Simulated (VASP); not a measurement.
# AgAu (P4/mmm) in VASP: settings compared

Aim: see how the results for AgAu move with the level of theory and the settings. Levels: LDA, PBEsol, r2SCAN. Tasks: single point.

Program: VASP 6.6.1. These are calculated values, not measurements. Logs are shortened: lines on timing, memory, paths and dates and some standing lists are left out, and cuts for length are marked.

## 1. The cell of the first run

Symmetry: P4/mmm, No. 123, tetragonal system. The conventional cell has a = 2.918 Å, b = 2.918 Å, c = 4.190 Å, α = 90.00°, β = 90.00°, γ = 90.00°. Ag (site symmetry 4/mmm) has 4 Ag at 2.92 Å and 8 Au at 2.94 Å within 3.8 Å. Within 3.8 Å of Au (site symmetry 4/mmm) lie 4 Au at 2.92 Å and 8 Ag at 2.94 Å.

## 2. Single point, LDA

INCAR

```
SYSTEM = AgAu
PREC = Accurate ; ENCUT = 500
EDIFF = 1E-6 ; ISMEAR = -1
SIGMA = 0.05 ; LREAL = .False.
LASPH = .True. ; NELM = 120
ALGO = Normal ; ISIF = 2
LWAVE = .False. ; LCHARG = .False.
NBANDS = 18 ; GGA_COMPAT = .False.
```

KPOINTS

```
Automatic mesh
0
Gamma
  5 5 4
  0 0 0
```

POSCAR

```
AgAu
1.0
    2.9180000000      0.0000000000      0.0000000000
    0.0000000000      2.9180000000      0.0000000000
    0.0000000000      0.0000000000      4.1895200000
Ag Au
1 1
Direct
    0.0000000000      0.0000000000      0.0000000000
    0.5000000000      0.5000000000      0.5000000000
```

Potentials or basis: VASP PAW LDA potentials, release 64 (Ag, Au).

The run is started by

```console
$ cat potpaw_LDA.64/Ag/POTCAR potpaw_LDA.64/Au/POTCAR > POTCAR
$ mpirun -np 1 vasp_std > vasp.out
```

OUTCAR:

```text
SYSTEM = AgAu
   PREC = Accurate
   ENCUT = 500
   EDIFF = 1E-6
   ISMEAR = -1
   LREAL = .False.
   LASPH = .True.
   NELM = 120
   ISIF = 2

 ion  position               nearest neighbor table
   1  0.000  0.000  0.000-   2 2.94   2 2.94   2 2.94   2 2.94   2 2.94   2 2.94   2 2.94   2 2.94

   2  0.500  0.500  0.500-   1 2.94   1 2.94   1 2.94   1 2.94   1 2.94   1 2.94   1 2.94   1 2.94

  LATTYP: Found a simple tetragonal cell.
 ALAT       =     2.9180000000
 C/A-ratio  =     1.4357505141

  Lattice vectors:

 A1 = (   2.9180000000,   0.0000000000,   0.0000000000)
 A2 = (   0.0000000000,   2.9180000000,   0.0000000000)
 A3 = (   0.0000000000,   0.0000000000,   4.1895200000)

Analysis of symmetry for initial positions (statically):
=====================================================================
 Subroutine PRICEL returns:
 Original cell was already a primitive cell.

 Routine SETGRP: Setting up the symmetry group for a
 simple tetragonal supercell.

 Subroutine GETGRP returns: Found 16 space group operations
 (whereof 16 operations were pure point group operations)
 out of a pool of 16 trial point group operations.

The static configuration has the point symmetry D_4h.

Analysis of symmetry for dynamics (positions and initial velocities):
=====================================================================
 Subroutine PRICEL returns:
 Original cell was already a primitive cell.

 Routine SETGRP: Setting up the symmetry group for a
 simple tetragonal supercell.

 Subroutine GETGRP returns: Found 16 space group operations
 (whereof 16 operations were pure point group operations)
 out of a pool of 16 trial point group operations.

The dynamic configuration has the point symmetry D_4h.

 Subroutine INISYM returns: Found 16 space group operations
 (whereof 16 operations are pure point group operations),
 and found     1 'primitive' translations

----------------------------------------------------------------------------------------

                                     Primitive cell

  volume of cell :      35.6726

  direct lattice vectors                    reciprocal lattice vectors
     2.918000000  0.000000000  0.000000000     0.342700480  0.000000000  0.000000000
     0.000000000  2.918000000  0.000000000     0.000000000  0.342700480  0.000000000
     0.000000000  0.000000000  4.189520000     0.000000000  0.000000000  0.238690829

  length of vectors
     2.918000000  2.918000000  4.189520000     0.342700480  0.342700480  0.238690829

[... 72 lines left out ...]
   NELM   =    120;   NELMIN=  2; NELMDL= -5     # of ELM steps
   EDIFF  = 0.1E-05   stopping-criterion for ELM
   LREAL  =      F    real-space projection
   EDIFFG = 0.1E-04   stopping-criterion for IOM
   NSW    =      0    number of steps for IOM
   IBRION =     -1    ionic relax: 0-MD 1-quasi-New 2-CG
   NFREE  =      0    steps in history (QN), initial steepest desc. (CG)
   ISIF   =      2    stress and relaxation
   ISYM   =      2    0-nonsym 1-usesym 2-fastsym
   POTIM  = 0.5000    time-step for ionic-motion
   TEBEG  =    0.0;   TEEND  =   0.0 temperature during run
   PSTRESS=    0.0 pullay stress
   NELECT =      22.0000    total number of electrons
   NUPDOWN=      -1.0000    fix difference up-down
   EMIN   =  10.00;   EMAX   =-10.00  energy-range for DOS
   EFERMI =   0.00;   METHOD = LEGACY
   ISMEAR =    -1;   SIGMA  =   0.05  broadening in eV -4-tet -1-fermi 0-gaus
   EFERMI_NEDOS =   21; number of points for ismear=-14 and -15
   IALGO  =     38    algorithm
   IMIX   =      4    mixing-type and parameters
     AMIX     =   0.40;   BMIX     =  1.00
     AMIX_MAG =   1.60;   BMIX_MAG =  1.00
  volume/ion in A,a.u.               =      17.84       120.37
  Fermi-wavevector in a.u.,A,eV,Ry     =   1.393491  2.633316 26.420019  1.941817
  Thomas-Fermi vector in A             =   2.517132
   LORBIT       =      0    0 simple, 1 ext, 2 COOP (PROOUT), +10 PAW based schemes
   GGA     = CA    functional components
   LHFCALC =     F    Hartree Fock is set to
   AEXX    =    0.0000 exact exchange contribution
   IVDW    =     0    specifies the selected vdW correction
   LEPSILON=     F    determine dielectric tensor
   LRPA    =     F    only Hartree local field effects (RPA)
 non-spin polarized calculation
  energy-cutoff  :      500.00
  volume of cell :       35.67
 maximum number of plane-waves:       920
 NGX is ok and might be reduce to    24
   NGX = 11   NGY = 11   NGZ = 15

 number of electron      22.0000005 magnetization

 Free energy of the ion-electron system (eV)
  ---------------------------------------------------
  ext. energy  EPLUGINS =         0.00000000
  ---------------------------------------------------
  free energy    TOTEN  =        -8.31486722 eV

  energy without entropy =       -8.30883067  energy(sigma->0) =       -8.31184895

 E-fermi :   8.0967     XC(G=0): -12.5237

 val. band max:        8.0746838192   @ k =   0.4000   0.2000   0.5000
 cond. band min:       8.3004536774   @ k =   0.2000   0.0000   0.2500
 fundamental gap:      0.2257698582
 Fermi energy:         8.0966892778

 k-point     1 :       0.0000    0.0000    0.0000
  band No.  band energies     occupation
      1      -0.5289      2.00000
      2       1.6635      2.00000
      3       1.8399      2.00000
      4       3.4110      2.00000
      5       3.4957      2.00000
      6       3.4957      2.00000
[... 355 lines left out ...]
      5       3.1211      2.00000
      6       3.2376      2.00000
[... 10 lines left out ...]
     17      18.8179      0.00000
     18      19.4138      0.00000

------------------------ aborting loop because EDIFF is reached ----------------------------------------

  FORCE on cell =-STRESS in cart. coord.  units (eV):
  Direction    XX          YY          ZZ          XY          YZ          ZX
  --------------------------------------------------------------------------------------
  -------------------------------------------------------------------------------------
  Total       -2.5403981     -2.5403981     -3.0700134      0.0000000      0.0000000      0.0000000
  in kB     -114.0978640   -114.0978640   -137.8846790      0.0000000      0.0000000      0.0000000
  external PRESSURE =    -122.0268023 kB  Pullay stress =       0.0000000 kB

 VOLUME and BASIS-vectors are now :
 -----------------------------------------------------------------------------
  energy-cutoff  :      500.00
  volume of cell :       35.67
      direct lattice vectors                 reciprocal lattice vectors
     2.918000000  0.000000000  0.000000000     0.342700480  0.000000000  0.000000000
     0.000000000  2.918000000  0.000000000     0.000000000  0.342700480  0.000000000
     0.000000000  0.000000000  4.189520000     0.000000000  0.000000000  0.238690829

 POSITION                                       TOTAL-FORCE (eV/Angst)
 -----------------------------------------------------------------------------------
      0.00000      0.00000      0.00000         0.000000      0.000000      0.000000
      1.45900      1.45900      2.09476         0.000000      0.000000      0.000000
 -----------------------------------------------------------------------------------
    total drift:                                0.000000      0.000000     -0.000000

  FREE ENERGIE OF THE ION-ELECTRON SYSTEM (eV)
  ---------------------------------------------------
  free  energy   TOTEN  =        -8.3148672207 eV

  energy  without entropy=       -8.3088306698  energy(sigma->0) =       -8.31184895
```

stdout:

```text
POSCAR found type information on POSCAR AgAu
 POSCAR found :  2 types and       2 ions
 scaLAPACK will be used
 LDA part: xc-table for (Slater(with rela. corr.)+CA(PZ))
 , standard interpolation
 POSCAR, INCAR and KPOINTS ok, starting setup
 FFT: planning ... GRIDC
 FFT: planning ... GRID_SOFT
 FFT: planning ... GRID
 WAVECAR not read
 entering main loop
```

It took 3.3 s on 1 thread of Intel Xeon 6975P-C (Granite Rapids), shared host; peak memory 0.13 GiB.

What came out:

- Free energy: -8.3149 eV
- Pressure: -12.2 GPa
- Band gap on the k mesh: zero (bands 11 and 12 overlap by 4.55 eV)

Stress tensor (GPa, compression positive):
```
-11.41   0.00   0.00
  0.00 -11.41   0.00
  0.00   0.00 -13.79
```

Caveat: the k points lie up to 0.43 Å⁻¹ apart, too coarse for converged energies and pressures of a metal; spin-orbit coupling is left out, which moves the levels of the heavy elements.

[end of part 1 of 2]

The gap in the log of VASP goes by the Fermi energy; the results here count the filled bands.